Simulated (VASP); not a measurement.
All values below come from PBE GGA, VASP's PBE PAW potentials (set 64) (plane waves; VASP).

VASP ran on this input.

KPOINTS:
```
Automatic mesh
0
Gamma
4 4 1
0 0 0
```

### INCAR
```
IDIPOL = 3
NELM = 100   # most electronic steps
NUPDOWN = 1
LVHAR = .TRUE.
LCHARG = .FALSE.
PREC = Normal
SIGMA = 0.05   # width (eV)
LDIPOL = .TRUE.
LREAL = Auto
ENCUT = 450   # plane-wave cut-off (eV)
DIPOL = 0.5 0.5 0.5
ISPIN = 2   # spin-polarised
GGA = PE   # PBE
MAGMOM = 41*0.0244
LORBIT = 11   # lm-projected
NELMIN = 4
ISMEAR = 0
SYMPREC = 1E-4
ALGO = Normal
LWAVE = .FALSE.
LASPH = .TRUE.   # aspherical one-centre terms
EDIFF = 1E-6
LMAXMIX = 4   # l cut-off of mixed one-centre charges
SYSTEM = Ge(100) with 1 H
```

**POSCAR**
```
Ge(100) with 1 H
1
    8.1458700000     0.0000000000     0.0000000000
    0.0000000000     8.1458700000     0.0000000000
    0.0000000000     0.0000000000    27.5352000000
Ge H
32 9
Direct
  1.0000000000   0.9999690322   0.3076156779
  0.2501287609   0.0000584955   0.3589750903
  0.2500395361   0.2490805815   0.4116958905
  1.0000000000   0.2501349377   0.4638754956
  1.0000000000   0.9996511490   0.5168611706
  0.2476556943   0.9963261868   0.5713944658
  0.2452359252   0.2509358423   0.6231265885
  1.0000000000   0.3393779975   0.6706426160
  1.0000000000   0.5000971379   0.3076591976
  0.2499817620   0.4999281466   0.3592275332
  0.2497917388   0.7507605948   0.4117172468
  1.0000000000   0.7488697077   0.4641384587
  1.0000000000   0.4981755717   0.5159270332
  0.2495230774   0.5004319956   0.5680007805
  0.2668298698   0.7412530229   0.6244337233
  1.0000000000   0.6555548239   0.6631935747
  0.5000000000   0.9998702650   0.3076123512
  0.7498712391   0.0000584955   0.3589750903
  0.7499604639   0.2490805815   0.4116958905
  0.5000000000   0.2508352533   0.4640704131
  0.5000000000   0.0011994791   0.5177030470
  0.7523443057   0.9963261868   0.5713944658
  0.7547640748   0.2509358423   0.6231265885
  0.5000000000   0.3545639774   0.6618557078
  0.5000000000   0.5001615168   0.3076416906
  0.7500182380   0.4999281466   0.3592275332
  0.7502082612   0.7507605948   0.4117172468
  0.5000000000   0.7495793656   0.4643237536
  0.5000000000   0.4996171676   0.5163341803
  0.7504769226   0.5004319956   0.5680007805
  0.7331701302   0.7412530229   0.6244337233
  0.5000000000   0.6694396105   0.6820363033
  1.0000000000   0.1496123683   0.2729815548
  1.0000000000   0.8503815529   0.2729097217
  1.0000000000   0.6496937860   0.2729800446
  1.0000000000   0.3504123328   0.2730087820
  0.5000000000   0.1497059849   0.2729027865
  0.5000000000   0.8503519033   0.2729065819
  0.5000000000   0.6496937080   0.2729607107
  0.5000000000   0.3502657778   0.2729517435
  1.0000000000   0.2757368613   0.7241507653
```

POTCAR, in this order: Ge H (PBE.64 set). Program: vasp_std. Read from the step before: WAVECAR.

The resulting files:

File OSZICAR:
```
       N       E                     dE             d eps       ncg     rms          rms(c)
DAV:   1    -0.168164625907E+03   -0.16816E+03   -0.31634E-05  3620   0.282E-02    0.682E-03
DAV:   2    -0.168164618818E+03    0.70893E-05   -0.53589E-05  3832   0.413E-02    0.452E-03
DAV:   3    -0.168164615794E+03    0.30235E-05   -0.84996E-06  3320   0.161E-02    0.134E-03
DAV:   4    -0.168164616037E+03   -0.24333E-06   -0.17136E-06  2712   0.306E-03
   1 F= -.16816462E+03 E0= -.16816049E+03  d E =-.825320E-02  mag=     1.0000
```

File OUTCAR:
```
------------------------ aborting loop because EDIFF is reached ----------------------------------------
  FORCE on cell =-STRESS in cart. coord.  units (eV):
  Direction    XX          YY          ZZ          XY          YZ          ZX
  --------------------------------------------------------------------------------------
  Total        1.5094513      5.9140933     -2.0043431      0.0000000      1.8623911      0.0000000
  in kB        1.3236297      5.1860365     -1.7575977      0.0000000      1.6331207      0.0000000
  external PRESSURE =       1.5840228 kB  Pullay stress =       0.0000000 kB
  volume of cell :     1827.10
      direct lattice vectors                 reciprocal lattice vectors
     8.145870000  0.000000000  0.000000000     0.122761596  0.000000000  0.000000000
     0.000000000  8.145870000  0.000000000     0.000000000  0.122761596  0.000000000
     0.000000000  0.000000000 27.535200000     0.000000000  0.000000000  0.036317150
 POSITION                                       TOTAL-FORCE (eV/Angst)
 -----------------------------------------------------------------------------------
      0.00000      8.14562      8.47026         0.000000     -0.015213      0.066206
      2.03752      0.00048      9.88445        -0.012638     -0.011309     -0.031600
      2.03679      2.02898     11.33613         0.030199     -0.017396     -0.047419
      0.00000      2.03757     12.77290         0.000000     -0.078354     -0.015360
      0.00000      8.14303     14.23188         0.000000     -0.048501      0.157352
      2.01737      8.11594     15.73346         0.089922     -0.117766      0.117653
      1.99766      2.04409     17.15792         0.064649      0.019149      0.002041
      0.00000      2.76453     18.46628         0.000000      0.209227     -0.334201
      0.00000      4.07373      8.47146         0.000000     -0.013241      0.059337
      2.03632      4.07235      9.89140        -0.000793      0.002247     -0.010035
      2.03477      6.11560     11.33672         0.020954      0.001759     -0.022934
      0.00000      6.10020     12.78015         0.000000      0.020867     -0.041825
      0.00000      4.05807     14.20615         0.000000     -0.001650     -0.026843
      2.03258      4.07645     15.64002         0.020022     -0.048498     -0.068105
      2.17356      6.03815     17.19391        -0.175430     -0.083815     -0.068348
      0.00000      5.34006     18.26117         0.000000      0.041564     -0.022530
      4.07294      8.14481      8.47017         0.000000      0.036080      0.030121
      6.10835      0.00048      9.88445         0.012638     -0.011309     -0.031600
      6.10908      2.02898     11.33613        -0.030199     -0.017396     -0.047419
      4.07294      2.04327     12.77827         0.000000     -0.060837      0.006664
      4.07294      0.00977     14.25506         0.000000     -0.024952      0.164506
      6.12850      8.11594     15.73346        -0.089922     -0.117766      0.117653
      6.14821      2.04409     17.15792        -0.064649      0.019149      0.002041
      4.07294      2.88823     18.22433         0.000000      0.314035     -0.273957
      4.07294      4.07425      8.47098         0.000000     -0.051515      0.057411
      6.10955      4.07235      9.89140         0.000793      0.002247     -0.010035
      6.11110      6.11560     11.33672        -0.020954      0.001759     -0.022934
      4.07294      6.10598     12.78525         0.000000      0.099985      0.049302
      4.07294      4.06982     14.21736         0.000000     -0.012266     -0.065462
      6.11329      4.07645     15.64002        -0.020022     -0.048498     -0.068105
      5.97231      6.03815     17.19391         0.175430     -0.083815     -0.068348
      4.07294      5.45317     18.78001         0.000000      0.083330      0.368036
      0.00000      1.21872      7.51660         0.000000      0.066061     -0.003709
      0.00000      6.92710      7.51462         0.000000     -0.056009     -0.000172
      0.00000      5.29232      7.51656         0.000000      0.062345      0.000762
      0.00000      2.85441      7.51735         0.000000     -0.061299      0.002546
      4.07294      1.21949      7.51443         0.000000      0.037552      0.015434
      4.07294      6.92686      7.51454         0.000000     -0.059889     -0.000564
      4.07294      5.29232      7.51603         0.000000      0.065269     -0.001010
      4.07294      2.85322      7.51578         0.000000     -0.038306      0.019530
      0.00000      2.24612     19.93964         0.000000     -0.003021      0.045919
 -----------------------------------------------------------------------------------
    total drift:                                0.000000      0.022528     -0.402215
  FREE ENERGIE OF THE ION-ELECTRON SYSTEM (eV)
  ---------------------------------------------------
  free  energy   TOTEN  =      -168.1646160375 eV

  energy  without entropy=     -168.1563628364  energy(sigma->0) =     -168.16048944

 total charge

# of ion       s       p       d       tot
------------------------------------------
    1        1.103   1.366   0.081   2.550
    2        1.123   1.232   0.053   2.409
    3        1.131   1.207   0.055   2.393
    4        1.134   1.209   0.055   2.398
    5        1.139   1.184   0.053   2.376
    6        1.141   1.154   0.052   2.347
    7        1.141   1.191   0.052   2.384
    8        1.115   1.242   0.065   2.422
    9        1.103   1.365   0.081   2.548
   10        1.123   1.227   0.052   2.402
   11        1.131   1.206   0.054   2.391
   12        1.136   1.203   0.054   2.394
   13        1.141   1.209   0.056   2.407
   14        1.149   1.180   0.058   2.387
   15        1.151   1.159   0.051   2.361
   16        1.197   1.045   0.036   2.278
   17        1.103   1.366   0.081   2.549
   18        1.123   1.232   0.053   2.409
   19        1.131   1.207   0.055   2.393
   20        1.136   1.203   0.054   2.393
   21        1.140   1.173   0.050   2.363
   22        1.141   1.154   0.052   2.347
   23        1.141   1.191   0.052   2.384
   24        1.207   1.037   0.038   2.282
   25        1.103   1.363   0.081   2.547
   26        1.123   1.227   0.052   2.402
   27        1.131   1.206   0.054   2.391
   28        1.133   1.199   0.053   2.386
   29        1.138   1.210   0.056   2.404
   30        1.149   1.180   0.058   2.387
   31        1.151   1.159   0.051   2.361
   32        1.253   0.981   0.036   2.270
   33        0.539   0.014   0.000   0.552
   34        0.538   0.014   0.000   0.552
   35        0.538   0.014   0.000   0.552
   36        0.538   0.014   0.000   0.552
   37        0.538   0.014   0.000   0.551
   38        0.538   0.014   0.000   0.552
   39        0.538   0.014   0.000   0.552
   40        0.538   0.014   0.000   0.551
   41        0.527   0.011   0.000   0.538
--------------------------------------------------
tot         41.291  38.590   1.785  81.667
...
```
(Selected blocks of OUTCAR.)

This is a single-point run, converged electronically, on a geometry that is not fully relaxed: forces of up to 0.42 eV/Å remain.

The cell is a thin slab with vacuum, built from Ge (diamond).
